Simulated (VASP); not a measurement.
Calculation: LDA (Ceperley-Alder, Perdew-Zunger), VASP's LDA PAW potentials (set 64) (plane waves; VASP 6.6.1).

The input files of a VASP run:

File KPOINTS:
```
k-points along high-symmetry lines
10
Line-mode
Reciprocal
  0.000000   0.000000   0.000000 ! GAMMA
  0.500000   0.000000   0.000000 ! M

  0.500000   0.000000   0.000000 ! M
  0.333333   0.333333   0.000000 ! K

  0.333333   0.333333   0.000000 ! K
  0.000000   0.000000   0.000000 ! GAMMA

  0.000000   0.000000   0.000000 ! GAMMA
  0.000000   0.000000   0.500000 ! A

  0.000000   0.000000   0.500000 ! A
  0.500000   0.000000   0.500000 ! L

  0.500000   0.000000   0.500000 ! L
  0.333333   0.333333   0.500000 ! H

  0.333333   0.333333   0.500000 ! H
  0.000000   0.000000   0.500000 ! A

  0.500000   0.000000   0.500000 ! L
  0.500000   0.000000   0.000000 ! M

  0.333333   0.333333   0.500000 ! H
  0.333333   0.333333   0.000000 ! K
```

INCAR:
```
ALGO = Normal
EDIFF = 1E-7
ENCUT = 400
ICHARG = 11
ISMEAR = 0
LASPH = .TRUE.
LCHARG = .FALSE.
LMAXMIX = 4
LORBIT = 11
LREAL = .FALSE.
LWAVE = .FALSE.
NELM = 100
PREC = Accurate
SIGMA = 0.05
SYSTEM = MgSe
```

### POSCAR
```
MgSe
4.1667990
  1.0000001135   0.0000000000   0.0000000000
 -0.5000000567   0.8660254418   0.0000000000
  0.0000000000   0.0000000000   1.6124688323
Mg Se
2 2
Cart
  0.5000005568   0.2886748586   0.8034122971
 -0.0000005000   0.5773505832   1.6096467132
  0.5000005568   0.2886748586   1.4137323474
 -0.0000005000   0.5773505832   0.6074979312
```

POTCAR, in this order: Mg Se (LDA.64 set). Program: vasp_std. Read from the step before: CHGCAR.

Output

OSZICAR:
```
       N       E                     dE             d eps       ncg     rms          rms(c)
DAV:   1     0.536917980243E+02    0.53692E+02   -0.50759E+03  2160   0.857E+02
DAV:   2    -0.116613422713E+02   -0.65353E+02   -0.60262E+02  3080   0.140E+02
DAV:   3    -0.163227294337E+02   -0.46614E+01   -0.46397E+01  2748   0.427E+01
DAV:   4    -0.163770470012E+02   -0.54318E-01   -0.54295E-01  2548   0.548E+00
DAV:   5    -0.163776927634E+02   -0.64576E-03   -0.64568E-03  2708   0.605E-01
DAV:   6    -0.163777057148E+02   -0.12951E-04   -0.12951E-04  2584   0.872E-02
DAV:   7    -0.163777060444E+02   -0.32965E-06   -0.32975E-06  2648   0.133E-02
DAV:   8    -0.163777060532E+02   -0.87800E-08   -0.87678E-08  2024   0.222E-03
   1 F= -.16377706E+02 E0= -.16377706E+02  d E =-.682237E-16
```

### OUTCAR
```
 val. band max:        0.8829459993   @ k =   0.0000   0.0000   0.0000

 cond. band min:       3.4684053157   @ k =   0.0000   0.0000   0.0000



 k-point     1 :       0.0000    0.0000    0.0000
  band No.  band energies     occupation
      1     -10.9673      2.00000
      2     -10.3250      2.00000
      3      -2.5804      2.00000
      4       0.3462      2.00000
      5       0.3462      2.00000
      6       0.8136      2.00000
      7       0.8136      2.00000
      8       0.8829      2.00000
      9       3.4684      0.00000
     10       4.7168      0.00000
     11       7.6158      0.00000
     12       7.6158      0.00000

 k-point     2 :       0.0556    0.0000    0.0000
  band No.  band energies     occupation
      1     -10.9532      2.00000
      2     -10.3176      2.00000
      3      -2.5561      2.00000
      4       0.2215      2.00000
      5       0.3144      2.00000
      6       0.6555      2.00000
      7       0.8053      2.00000
      8       0.8704      2.00000
      9       3.6453      0.00000
     10       4.8571      0.00000
     11       7.4982      0.00000
     12       7.6823      0.00000

 k-point     3 :       0.1111    0.0000    0.0000
  band No.  band energies     occupation
      1     -10.9116      2.00000
      2     -10.2964      2.00000
      3      -2.4841      2.00000
      4      -0.1063      2.00000
      5       0.2287      2.00000
      6       0.2872      2.00000
      7       0.7779      2.00000
      8       0.8293      2.00000
      9       4.0656      0.00000
     10       5.2063      0.00000
     11       7.2545      0.00000
     12       7.8667      0.00000

 k-point     4 :       0.1667    0.0000    0.0000
  band No.  band energies     occupation
      1     -10.8454      2.00000
      2     -10.2646      2.00000
      3      -2.3674      2.00000
      4      -0.5416      2.00000
      5      -0.1485      2.00000
      6       0.1098      2.00000
      7       0.7296      2.00000
...
```

The density is held fixed in this step, so its total energy and stress have no physical meaning.

The structure comes from a computed database's MgSe entry (P6_3mc); how it stands against other phases isn't given here. It was relaxed first.
